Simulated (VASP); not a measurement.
Output of a VASP run:

### OUTCAR
```
 ion  position               nearest neighbor table
   1  0.994  0.991  0.008-   3 2.47   3 2.52   2 2.53   3 2.53   2 2.53   2 2.55   2 2.55   2 2.56
                             3 2.56   2 2.58   3 2.61   3 2.62
   2  0.333  0.665  0.503-   3 1.81   3 1.82   3 1.86   1 2.53   1 2.53   1 2.55   1 2.55   1 2.56
                             1 2.58
   3  0.673  0.343  0.490-   2 1.81   2 1.82   2 1.86   1 2.47   1 2.52   1 2.53   1 2.56   1 2.61
                             1 2.62
  LATTYP: Found a hexagonal cell.
 ALAT       =     3.1675200000
 C/A-ratio  =     1.1215051523
 Subroutine PRICEL returns:
 Original cell was already a primitive cell.
 Subroutine GETGRP returns: Found  1 space group operations
The static configuration has the point symmetry C_1 .
The dynamic configuration has the point symmetry C_1 .
 Subroutine INISYM returns: Found  1 space group operations
 Subroutine IBZKPT returns following result:
 Found    404 irreducible k-points:

 Following reciprocal coordinates:
            Coordinates               Weight
  0.000000  0.000000  0.000000      1.000000
  0.100000 -0.000000  0.000000      2.000000
  0.000000  0.100000  0.000000      2.000000
 -0.100000  0.100000  0.000000      2.000000
  0.200000 -0.000000  0.000000      2.000000
  0.000000  0.200000  0.000000      2.000000
 -0.200000  0.200000  0.000000      2.000000
  0.300000 -0.000000  0.000000      2.000000
  0.000000  0.300000  0.000000      2.000000
 -0.300000  0.300000  0.000000      2.000000
  0.400000  0.000000  0.000000      2.000000
  0.000000  0.400000  0.000000      2.000000
 -0.400000  0.400000  0.000000      2.000000
  0.500000 -0.000000  0.000000      1.000000
  0.000000  0.500000  0.000000      1.000000
  0.500000  0.500000  0.000000      1.000000
  0.100000  0.100000  0.000000      2.000000
 -0.100000  0.200000  0.000000      2.000000
 -0.200000  0.100000  0.000000      2.000000
  0.200000  0.100000  0.000000      2.000000
 -0.100000  0.300000  0.000000      2.000000
 -0.300000  0.200000  0.000000      2.000000
 -0.200000  0.300000  0.000000      2.000000
  0.100000  0.200000  0.000000      2.000000
  0.300000 -0.100000  0.000000      2.000000
  0.300000  0.100000  0.000000      2.000000
 -0.100000  0.400000  0.000000      2.000000
 -0.400000  0.300000  0.000000      2.000000
 -0.300000  0.400000  0.000000      2.000000
  0.100000  0.300000  0.000000      2.000000
  0.400000 -0.100000  0.000000      2.000000
  0.400000  0.100000  0.000000      2.000000
 -0.100000  0.500000  0.000000      2.000000
  0.500000  0.400000  0.000000      2.000000
 -0.400000  0.500000  0.000000      2.000000
  0.100000  0.400000  0.000000      2.000000
  0.500000 -0.100000  0.000000      2.000000
  0.200000  0.200000  0.000000      2.000000
 -0.200000  0.400000  0.000000      2.000000
 -0.400000  0.200000  0.000000      2.000000
   k-points           NKPTS =    404   k-points in BZ     NKDIM =    404   number of bands    NBANDS=     13
   number of dos      NEDOS =    301   number of ions     NIONS =      3
   total plane-waves  NPLWV =  13824
   dimension x,y,z NGX =    24 NGY =   24 NGZ =   24
   dimension x,y,z NGXF=    48 NGYF=   48 NGZF=   48
   ions per type =               1   2
   PREC   = accura    normal or accurate (medium, high low for compatibility)
   ISTART =      0    job   : 0-new  1-cont  2-samecut
   ICHARG =      2    charge: 1-file 2-atom 10-const
   ISPIN  =      1    spin polarized calculation?
   LNONCOLLINEAR =      F non collinear calculations
   LSORBIT =      F    spin-orbit coupling
   INIWAV =      1    electr: 0-lowe 1-rand  2-diag
   ENCUT  =  400.0 eV  29.40 Ry    5.42 a.u.   5.17  5.17  5.79*2*pi/ulx,y,z
   NELM   =    100;   NELMIN=  2; NELMDL= -5     # of ELM steps
   EDIFF  = 0.1E-05   stopping-criterion for ELM
   LREAL  =      F    real-space projection
   NLSPLINE    = F    spline interpolate recip. space projectors
   LMAXMIX     =    4 max onsite mixed and CHGCAR
...
```

OSZICAR:
```
       N       E                     dE             d eps       ncg     rms          rms(c)
DAV:   1     0.875701948219E+02    0.87570E+02   -0.84685E+03 10520   0.113E+03
DAV:   2    -0.234166017792E+02   -0.11099E+03   -0.10754E+03 12425   0.300E+02
DAV:   3    -0.275709259376E+02   -0.41543E+01   -0.41150E+01 17046   0.507E+01
DAV:   4    -0.276483645855E+02   -0.77439E-01   -0.77411E-01 13110   0.672E+00
DAV:   5    -0.276507084883E+02   -0.23439E-02   -0.23438E-02 16613   0.825E-01    0.214E+01
DAV:   6    -0.249784691566E+02    0.26722E+01   -0.79323E+00 12725   0.198E+01    0.866E+00
DAV:   7    -0.249489765795E+02    0.29493E-01   -0.88171E-01 15965   0.609E+00    0.312E+00
DAV:   8    -0.249502739025E+02   -0.12973E-02   -0.95923E-02 12547   0.285E+00    0.757E-01
DAV:   9    -0.249475314404E+02    0.27425E-02   -0.16724E-02 13343   0.105E+00    0.147E-01
DAV:  10    -0.249474754641E+02    0.55976E-04   -0.90277E-04 13606   0.279E-01    0.432E-02
DAV:  11    -0.249474868753E+02   -0.11411E-04   -0.34291E-05 14753   0.677E-02    0.134E-02
DAV:  12    -0.249474863097E+02    0.56565E-06   -0.18766E-06  9966   0.134E-02
   1 F= -.24947486E+02 E0= -.24942201E+02  d E =-.105715E-01
```

**OUTCAR**
```
------------------------ aborting loop because EDIFF is reached ----------------------------------------
  FORCE on cell =-STRESS in cart. coord.  units (eV):
  Direction    XX          YY          ZZ          XY          YZ          ZX
  --------------------------------------------------------------------------------------
  Total        0.0721123      0.2250267     -0.0493656     -0.0035100     -0.0749432     -0.0130659
  in kB        3.7430875     11.6803145     -2.5623907     -0.1821927     -3.8900288     -0.6782041
  external PRESSURE =       4.2870037 kB  Pullay stress =       0.0000000 kB
  volume of cell :       30.87
      direct lattice vectors                 reciprocal lattice vectors
     3.167520000  0.000000000  0.000000000     0.315704400  0.182272006  0.000000000
    -1.583760000  2.743153000  0.000000000     0.000000000  0.364544012  0.000000000
     0.000000000  0.000000000  3.552390000     0.000000000  0.000000000  0.281500624
 POSITION                                       TOTAL-FORCE (eV/Angst)
 -----------------------------------------------------------------------------------
      1.57895      2.71971      0.02666         0.090643      0.464270     -0.554712
      0.00023      1.82494      1.78558         0.008674      0.129318      0.004333
      1.58835      0.94166      1.74015        -0.099316     -0.593589      0.550379
 -----------------------------------------------------------------------------------
    total drift:                                0.000005      0.000033      0.000015
  FREE ENERGIE OF THE ION-ELECTRON SYSTEM (eV)
  ---------------------------------------------------
  free  energy   TOTEN  =       -24.9474863097 eV

  energy  without entropy=      -24.9369147751  energy(sigma->0) =      -24.94220054
```
(Selected blocks of OUTCAR.)

### POSCAR
```
ZrB2
1
    3.1675200000     0.0000000000     0.0000000000
   -1.5837600000     2.7431530000     0.0000000000
    0.0000000000     0.0000000000     3.5523900000
Zr B
1 2
Direct
 -0.0057930000  -0.0085460000   0.0075050000
  0.3327070000   0.6652700000   0.5026410000
  0.6730860000   0.3432750000   0.4898540000
```

Q: Reconstruct the remaining input files.

A: This is not unique; one that fits is the input of the run itself, PBE GGA, plane waves, VASP's PBE PAW potentials (set 64).

### INCAR
```
ALGO = Normal
EDIFF = 1E-6
ENCUT = 400
GGA = PE
ISIF = 2
ISMEAR = -1
LASPH = .TRUE.
LCHARG = .FALSE.
LMAXMIX = 4
LREAL = .FALSE.
LWAVE = .FALSE.
NELM = 100
PREC = Accurate
SIGMA = 0.1
SYSTEM = ZrB2
```

### KPOINTS
```
Regular mesh
0
G
10 10 8
0 0 0
```

POTCAR, in this order: Zr_sv B (PBE.64 set). Program: vasp_std.

At this cut-off the stress carries a Pulay error, which pulls relaxed volumes low.

The structure comes from a computed database's ZrB2 entry; how it stands against other phases isn't given here. The cell was not relaxed at this level, atoms are displaced from their ideal sites.
